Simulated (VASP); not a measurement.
# TbCd (Pm-3m) in VASP: single point with PBEsol

Aim: the single point of TbCd with PBEsol.

Program: VASP 6.6.1. These are calculated values, not measurements. Logs are shortened: lines on timing, memory, paths and dates and some standing lists are left out, and cuts for length are marked.

### 1 The cell of the first run

It takes space group Pm-3m (No. 221, cubic). The conventional cell has a = 3.708 Å, b = 3.708 Å, c = 3.708 Å, α = 90.00°, β = 90.00°, γ = 90.00°. Within 4.2 Å of Tb (site symmetry m-3m) lie 8 Cd at 3.21 Å and 6 Tb at 3.71 Å. Within 4.2 Å of Cd (site symmetry m-3m) lie 8 Tb at 3.21 Å and 6 Cd at 3.71 Å.

### 2 Single point, PBEsol, collinear spin, ferromagnetic start

Contents of INCAR:

```
PREC     = Accurate       # precision mode
ENCUT    = 520            # plane-wave cutoff, eV
EDIFF    = 1E-6           # SCF threshold, eV
ISMEAR   = 0              # smearing method
SIGMA    = 0.05           # smearing width, eV
LREAL    = F              # projectors in reciprocal space
LASPH    = T              # aspherical terms in the spheres
NELM     = 150            # most SCF steps
ALGO     = Normal         # electronic algorithm
ISIF     = 2              # what is computed and relaxed
LWAVE    = F              # write WAVECAR
LCHARG   = F              # write CHGCAR
ISPIN    = 2              # spin polarisation
MAGMOM   = 6.49 0         # initial moments
LORBIT   = 11             # projections on sites
LMAXMIX  = 6              # l up to which the mixer works
GGA      = PS             # functional
NBANDS   = 26             # bands
```

Contents of KPOINTS:

```
Automatic mesh
0
Gamma
  8 8 8
```

Contents of POSCAR:

```
TbCd
1.0
    3.7080948534      0.0000000000      0.0000000000
    0.0000000000      3.7080948534      0.0000000000
    0.0000000000      0.0000000000      3.7080948534
Tb Cd
1 1
Direct
    0.0000000000      0.0000000000      0.0000000000
    0.5000000000      0.5000000000      0.5000000000
```

Potentials or basis: VASP PAW PBE potentials, release 64 (Tb, Cd).

The run is started by

```bash
$ cat potpaw_PBE.64/Tb/POTCAR potpaw_PBE.64/Cd/POTCAR > POTCAR
$ mpirun -np 1 vasp_std > vasp.out
```

OUTCAR:

```text
PREC = Accurate
   ENCUT = 520
   EDIFF = 1E-6
   ISMEAR = 0
   LREAL = F
   LASPH = T
   NELM = 150
   ISIF = 2
   ISPIN = 2
   LORBIT = 11
   GGA = PS

 ion  position               nearest neighbor table
   1  0.000  0.000  0.000-   2 3.21   2 3.21   2 3.21   2 3.21   2 3.21   2 3.21   2 3.21   2 3.21

   2  0.500  0.500  0.500-   1 3.21   1 3.21   1 3.21   1 3.21   1 3.21   1 3.21   1 3.21   1 3.21

  LATTYP: Found a simple cubic cell.
 ALAT       =     3.7080948534

  Lattice vectors:

 A1 = (   3.7080948534,   0.0000000000,   0.0000000000)
 A2 = (   0.0000000000,   3.7080948534,   0.0000000000)
 A3 = (   0.0000000000,   0.0000000000,   3.7080948534)

Analysis of symmetry for initial positions (statically):
=====================================================================
 Subroutine PRICEL returns:
 Original cell was already a primitive cell.

 Routine SETGRP: Setting up the symmetry group for a
 simple cubic supercell.

 Subroutine GETGRP returns: Found 48 space group operations
 (whereof 48 operations were pure point group operations)
 out of a pool of 48 trial point group operations.

The static configuration has the point symmetry O_h .

Analysis of symmetry for dynamics (positions and initial velocities):
=====================================================================
 Subroutine PRICEL returns:
 Original cell was already a primitive cell.

 Routine SETGRP: Setting up the symmetry group for a
 simple cubic supercell.

 Subroutine GETGRP returns: Found 48 space group operations
 (whereof 48 operations were pure point group operations)
 out of a pool of 48 trial point group operations.

The dynamic configuration has the point symmetry O_h .

Analysis of structural, dynamic, and magnetic symmetry:
=====================================================================
 Subroutine PRICEL returns:
 Original cell was already a primitive cell.

 Routine SETGRP: Setting up the symmetry group for a
 simple cubic supercell.

 Subroutine GETGRP returns: Found 48 space group operations
 (whereof 48 operations were pure point group operations)
 out of a pool of 48 trial point group operations.

The overall configuration has the point symmetry O_h .

 Subroutine INISYM returns: Found 48 space group operations
 (whereof 48 operations are pure point group operations),
 and found     1 'primitive' translations

----------------------------------------------------------------------------------------

                                     Primitive cell

  volume of cell :      50.9862

  direct lattice vectors                    reciprocal lattice vectors
     3.708094853  0.000000000  0.000000000     0.269680264  0.000000000  0.000000000
     0.000000000  3.708094853  0.000000000     0.000000000  0.269680264  0.000000000
     0.000000000  0.000000000  3.708094853     0.000000000  0.000000000  0.269680264

  length of vectors
     3.708094853  3.708094853  3.708094853     0.269680264  0.269680264  0.269680264

  position of ions in fractional coordinates (direct lattice)
     0.000000000  0.000000000  0.000000000
     0.500000000  0.500000000  0.500000000

  ion indices of the primitive-cell ions
   primitive index   ion index
                 1           1
                 2           2

----------------------------------------------------------------------------------------

 KPOINTS: Automatic mesh

Automatic generation of k-mesh.
 Grid dimensions read from file:
 generate k-points for:    8    8    8

 Generating k-lattice:

  Cartesian coordinates                     Fractional coordinates (reciprocal lattice)
     0.033710033  0.000000000  0.000000000     0.125000000  0.000000000  0.000000000
     0.000000000  0.033710033  0.000000000     0.000000000  0.125000000  0.000000000
     0.000000000  0.000000000  0.033710033     0.000000000  0.000000000  0.125000000

  Length of vectors
     0.033710033  0.033710033  0.033710033

  Shift w.r.t. Gamma in fractional coordinates (k-lattice)
     0.000000000  0.000000000  0.000000000

 Subroutine IBZKPT returns following result:
 ===========================================

 Found     35 irreducible k-points:

 Following reciprocal coordinates:
            Coordinates               Weight
  0.000000  0.000000  0.000000      1.000000
  0.125000  0.000000  0.000000      6.000000
  0.250000  0.000000  0.000000      6.000000
  0.375000  0.000000  0.000000      6.000000
  0.500000  0.000000  0.000000      3.000000
  0.125000  0.125000  0.000000     12.000000
[... 16 lines left out ...]
  0.375000  0.375000  0.125000     24.000000
  0.500000  0.375000  0.125000     24.000000
 [... further k-points ...]
   k-points           NKPTS =     35   k-points in BZ     NKDIM =     35   number of bands    NBANDS=     26
   number of dos      NEDOS =    301   number of ions     NIONS =      2
   total plane-waves  NPLWV =  21952
   dimension x,y,z NGX =    28 NGY =   28 NGZ =   28
   dimension x,y,z NGXF=    56 NGYF=   56 NGZF=   56
   ions per type =               1   1
   NGX,Y,Z   is equivalent  to a cutoff of  12.55, 12.55, 12.55 a.u.
   NGXF,Y,Z  is equivalent  to a cutoff of  25.11, 25.11, 25.11 a.u.
 SYSTEM =  unknown system
   PREC   = accura    normal or accurate (medium, high low for compatibility)
   ISTART =      0    job   : 0-new  1-cont  2-samecut
   ICHARG =      2    charge: 1-file 2-atom 10-const
   ISPIN  =      2    spin polarized calculation?
   LNONCOLLINEAR =      F non collinear calculations
   LSORBIT =      F    spin-orbit coupling
   LASPH  =      T    aspherical Exc in radial PAW
   ENCUT  =  520.0 eV  38.22 Ry    6.18 a.u.   6.89  6.89  6.89*2*pi/ulx,y,z
   NELM   =    150;   NELMIN=  2; NELMDL= -5     # of ELM steps
   EDIFF  = 0.1E-05   stopping-criterion for ELM
   LREAL  =      F    real-space projection
   EDIFFG = 0.1E-04   stopping-criterion for IOM
   NSW    =      0    number of steps for IOM
   IBRION =     -1    ionic relax: 0-MD 1-quasi-New 2-CG
   NFREE  =      0    steps in history (QN), initial steepest desc. (CG)
   ISIF   =      2    stress and relaxation
   ISYM   =      2    0-nonsym 1-usesym 2-fastsym
   POTIM  = 0.5000    time-step for ionic-motion
   TEBEG  =    0.0;   TEEND  =   0.0 temperature during run
   PSTRESS=    0.0 pullay stress
   NELECT =      31.0000    total number of electrons
   NUPDOWN=      -1.0000    fix difference up-down
   EMIN   =  10.00;   EMAX   =-10.00  energy-range for DOS
   EFERMI =   0.00;   METHOD = LEGACY
   ISMEAR =     0;   SIGMA  =   0.05  broadening in eV -4-tet -1-fermi 0-gaus
   EFERMI_NEDOS =   21; number of points for ismear=-14 and -15
   IALGO  =     38    algorithm
   IMIX   =      4    mixing-type and parameters
     AMIX     =   0.40;   BMIX     =  1.00
     AMIX_MAG =   1.60;   BMIX_MAG =  1.00
  volume/ion in A,a.u.               =      25.49       172.04
  Fermi-wavevector in a.u.,A,eV,Ry     =   1.386898  2.620857 26.170621  1.923486
  Thomas-Fermi vector in A             =   2.511170
   LORBIT       =     11    0 simple, 1 ext, 2 COOP (PROOUT), +10 PAW based schemes
   GGA     = PS    functional components
   LHFCALC =     F    Hartree Fock is set to
   AEXX    =    0.0000 exact exchange contribution
   IVDW    =     0    specifies the selected vdW correction
   LEPSILON=     F    determine dielectric tensor
   LRPA    =     F    only Hartree local field effects (RPA)
 spin polarized calculation
 Gauss-broadening in eV      SIGMA  =   0.05
  energy-cutoff  :      520.00
  volume of cell :       50.99
 maximum number of plane-waves:      1406
 NGX is ok and might be reduce to    28
   NGX = 13   NGY = 13   NGZ = 13

 number of electron      31.0000011 magnetization       6.1097907

 Free energy of the ion-electron system (eV)
  ---------------------------------------------------
  ext. energy  EPLUGINS =         0.00000000
  ---------------------------------------------------
  free energy    TOTEN  =       -11.70290587 eV

  energy without entropy =      -11.68285050  energy(sigma->0) =      -11.69287819

 E-fermi :   2.9957     XC(G=0): -10.8742

 val. band max:        2.9942327331   @ k =   0.5000   0.5000   0.0000
 cond. band min:       2.9995757355   @ k =   0.2500   0.2500   0.1250
 fundamental gap:      0.0053430024
 Fermi energy:         2.9957487160

 spin component 1

 k-point     1 :       0.0000    0.0000    0.0000
  band No.  band energies     occupation
      1     -43.2705      1.00000
      2     -19.7862      1.00000
      3     -19.7862      1.00000
      4     -19.7862      1.00000
      5      -5.7942      1.00000
      6      -5.7942      1.00000
[... 18 lines left out ...]
     25       7.7296      0.00000
     26      11.6642      0.00000
[... 644 lines left out ...]
      4     -19.7803      1.00000
      5      -5.7662      1.00000
      6      -5.6195      1.00000
[... 18 lines left out ...]
     25       9.8063      0.00000
     26      12.0046      0.00000

 [... further k-points ...]

 spin component 2

 k-point     1 :       0.0000    0.0000    0.0000
  band No.  band energies     occupation
      1     -40.6850      1.00000
      2     -17.8857      1.00000
      3     -17.8857      1.00000
      4     -17.8857      1.00000
      5      -5.7751      1.00000
      6      -5.7751      1.00000
[... 18 lines left out ...]
     25       8.1237      0.00000
     26      12.2265      0.00000
[... 644 lines left out ...]
      4     -17.8765      1.00000
      5      -5.7400      1.00000
      6      -5.6037      1.00000
[... 18 lines left out ...]
     25      10.6228      0.00000
     26      12.5944      0.00000

 [... further k-points ...]

------------------------ aborting loop because EDIFF is reached ----------------------------------------

  FORCE on cell =-STRESS in cart. coord.  units (eV):
  Direction    XX          YY          ZZ          XY          YZ          ZX
  --------------------------------------------------------------------------------------
  -------------------------------------------------------------------------------------
  Total        0.1171208      0.1171208      0.1171208      0.0000000     -0.0000000      0.0000000
  in kB        3.6803751      3.6803751      3.6803751      0.0000000     -0.0000000      0.0000000
  external PRESSURE =       3.6803751 kB  Pullay stress =       0.0000000 kB

 VOLUME and BASIS-vectors are now :
 -----------------------------------------------------------------------------
  energy-cutoff  :      520.00
  volume of cell :       50.99
      direct lattice vectors                 reciprocal lattice vectors
     3.708094853  0.000000000  0.000000000     0.269680264  0.000000000  0.000000000
     0.000000000  3.708094853  0.000000000     0.000000000  0.269680264  0.000000000
     0.000000000  0.000000000  3.708094853     0.000000000  0.000000000  0.269680264

 POSITION                                       TOTAL-FORCE (eV/Angst)
 -----------------------------------------------------------------------------------
      0.00000      0.00000      0.00000         0.000000      0.000000      0.000000
      1.85405      1.85405      1.85405         0.000000      0.000000      0.000000
 -----------------------------------------------------------------------------------
    total drift:                               -0.000000      0.000000      0.000000

  FREE ENERGIE OF THE ION-ELECTRON SYSTEM (eV)
  ---------------------------------------------------
  free  energy   TOTEN  =       -11.7029058750 eV

  energy  without entropy=      -11.6828504972  energy(sigma->0) =      -11.69287819

 total charge

# of ion       s       p       d       f       tot
--------------------------------------------------
    1        2.055   5.618   0.469   8.138  16.280
    2        0.611   0.361   9.432   0.000  10.404
--------------------------------------------------
tot          2.666   5.980   9.901   8.138  26.684

 magnetization (x)

# of ion       s       p       d       f       tot
--------------------------------------------------
    1        0.001  -0.039   0.118   5.664   5.744
    2       -0.015   0.019   0.005   0.000   0.009
--------------------------------------------------
tot         -0.014  -0.020   0.123   5.664   5.753
```

Run time: 3.9 min. Hardware: 1 thread of Intel Xeon 8481C, shared host; peak memory 0.24 GiB.

What came out:

* Free energy: -11.7029 eV
* Pressure: 0.4 GPa
* Net moment: 6.11 μB per cell
* Site moments: Tb +5.74; Cd +0.01 μB
* Valence electrons inside the program's atomic spheres: Tb 16.28; Cd 10.40

Levels at points of the mesh, in eV from the Fermi level:
Spin up:
| k point | band 17 | band 18 | band 19 | band 20 | band 21 | band 22 |
| --- | --- | --- | --- | --- | --- | --- |
| (0.00, 0.00, 0.00) | -3.93 | -0.09 | -0.09 | 4.19 | 4.19 | 4.19 |
| (0.50, 0.00, 0.00) | -3.75 | -3.65 | 0.07 | 1.25 | 1.25 | 4.14 |
| (0.50, 0.50, 0.00) | -3.74 | -0.20 | -0.20 | 0.00 | 2.83 | 2.83 |
| (0.50, 0.50, 0.50) | -1.92 | -1.92 | -1.92 | 0.17 | 5.12 | 5.12 |
Spin down:
| k point | band 8 | band 9 | band 10 | band 11 | band 12 | band 13 | band 14 | band 15 | band 16 | band 17 |
| --- | --- | --- | --- | --- | --- | --- | --- | --- | --- | --- |
| (0.00, 0.00, 0.00) | -8.48 | -8.48 | -6.80 | -0.04 | -0.04 | -0.04 | 0.30 | 0.30 | 0.30 | 0.56 |
| (0.50, 0.00, 0.00) | -8.46 | -8.45 | -3.65 | -3.23 | -0.08 | 0.01 | 0.01 | 0.30 | 0.42 | 0.42 |
| (0.50, 0.50, 0.00) | -8.61 | -8.24 | -3.54 | -0.38 | -0.38 | 0.07 | 0.30 | 0.30 | 0.45 | 0.45 |
| (0.50, 0.50, 0.50) | -8.24 | -8.24 | -1.59 | -1.59 | -1.59 | -0.68 | 0.05 | 0.05 | 0.05 | 0.32 |

Caveat: the magnetic or orbital state may not be the lowest; the PAW data sets were made with another functional, which shifts forces and pressure a little; spin-orbit coupling is left out, which moves the levels of the heavy elements; semilocal functionals describe open f shells poorly, which spoils levels, moments and volumes. The state reached can hang on the start; a lower one may exist.
